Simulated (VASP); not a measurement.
Computed with PBEsol GGA, VASP's PBE PAW potentials (set 64) (plane waves; VASP).

Input for VASP

**INCAR**
```
# general
SYSTEM  = Cu3Au
PREC    = Accurate
ENCUT   = 480
LREAL   = .False.
LASPH   = .True.

# electronic loop
EDIFF   = 1E-7
NELM    = 100
ALGO    = Normal
LMAXMIX = 6

# smearing
ISMEAR  = 1
SIGMA   = 0.1

# functional
GGA     = PS

# ions
ISIF    = 2

# output
LWAVE   = .False.
LCHARG  = .False.
```

### POSCAR
```
Cu3Au
1
    3.8251974181     0.0000000000     0.0000000000
    0.0000000000     3.8251974181     0.0000000000
    0.0000000000     0.0000000000     3.8251974181
Cu Au
3 1
Direct
  0.0000000000   0.5000000000   0.5000000000
  0.5000000000   0.0000000000   0.5000000000
  0.5000000000   0.5000000000   0.0000000000
  0.0000000000   0.0000000000   0.0000000000
```

**KPOINTS**
```
K-points
0
Gamma
 8 8 8
```

POTCAR, in this order: Cu Au (PBE.64 set). Program: vasp_std.

The run wrote:

OSZICAR:
```
       N       E                     dE             d eps       ncg     rms          rms(c)
DAV:   1     0.352097410990E+03    0.35210E+03   -0.19690E+04  1836   0.252E+03
DAV:   2     0.153788069251E+02   -0.33672E+03   -0.32757E+03  1826   0.435E+02
DAV:   3    -0.188796803651E+02   -0.34258E+02   -0.32687E+02  2374   0.176E+02
DAV:   4    -0.199859690366E+02   -0.11063E+01   -0.10975E+01  2516   0.352E+01
DAV:   5    -0.200015644665E+02   -0.15595E-01   -0.15577E-01  2602   0.325E+00    0.159E+01
DAV:   6    -0.185366601701E+02    0.14649E+01   -0.36137E+01  2146   0.133E+02    0.871E+00
DAV:   7    -0.168578399516E+02    0.16788E+01   -0.91491E+00  2246   0.989E+01    0.432E+00
DAV:   8    -0.168852199154E+02   -0.27380E-01   -0.64034E-01  2226   0.752E+00    0.307E+00
DAV:   9    -0.168914684049E+02   -0.62485E-02   -0.35302E-01  2800   0.140E+01    0.193E+00
DAV:  10    -0.168561722875E+02    0.35296E-01   -0.17600E-01  2932   0.116E+01    0.188E-01
DAV:  11    -0.168571068840E+02   -0.93460E-03   -0.16910E-02  2618   0.156E+00    0.230E-01
DAV:  12    -0.168569388690E+02    0.16802E-03   -0.37033E-04  2850   0.296E-01    0.885E-02
DAV:  13    -0.168568865935E+02    0.52275E-04   -0.23859E-04  2464   0.153E-01    0.234E-02
DAV:  14    -0.168568866308E+02   -0.37267E-07   -0.14670E-05  2120   0.384E-02    0.124E-02
DAV:  15    -0.168568865938E+02    0.36996E-07   -0.67166E-07  2406   0.152E-02
   1 F= -.16856887E+02 E0= -.16856824E+02  d E =-.188289E-03
```

**OUTCAR**
```
------------------------ aborting loop because EDIFF is reached ----------------------------------------
  FORCE on cell =-STRESS in cart. coord.  units (eV):
  Direction    XX          YY          ZZ          XY          YZ          ZX
  --------------------------------------------------------------------------------------
  Total       -4.0537375     -4.0537375     -4.0537375      0.0000000      0.0000000      0.0000000
  in kB     -116.0391785   -116.0391785   -116.0391785      0.0000000      0.0000000      0.0000000
  external PRESSURE =    -116.0391785 kB  Pullay stress =       0.0000000 kB
  volume of cell :       55.97
      direct lattice vectors                 reciprocal lattice vectors
     3.825197418  0.000000000  0.000000000     0.261424416  0.000000000  0.000000000
     0.000000000  3.825197418  0.000000000     0.000000000  0.261424416  0.000000000
     0.000000000  0.000000000  3.825197418     0.000000000  0.000000000  0.261424416
  FREE ENERGIE OF THE ION-ELECTRON SYSTEM (eV)
  ---------------------------------------------------
  free  energy   TOTEN  =       -16.8568865938 eV

  energy  without entropy=      -16.8566983044  energy(sigma->0) =      -16.85682383
```
(Selected blocks of OUTCAR.)

The compound is Cu3Au in the L1_2 structure. This cell was strained or had an atom moved on purpose.
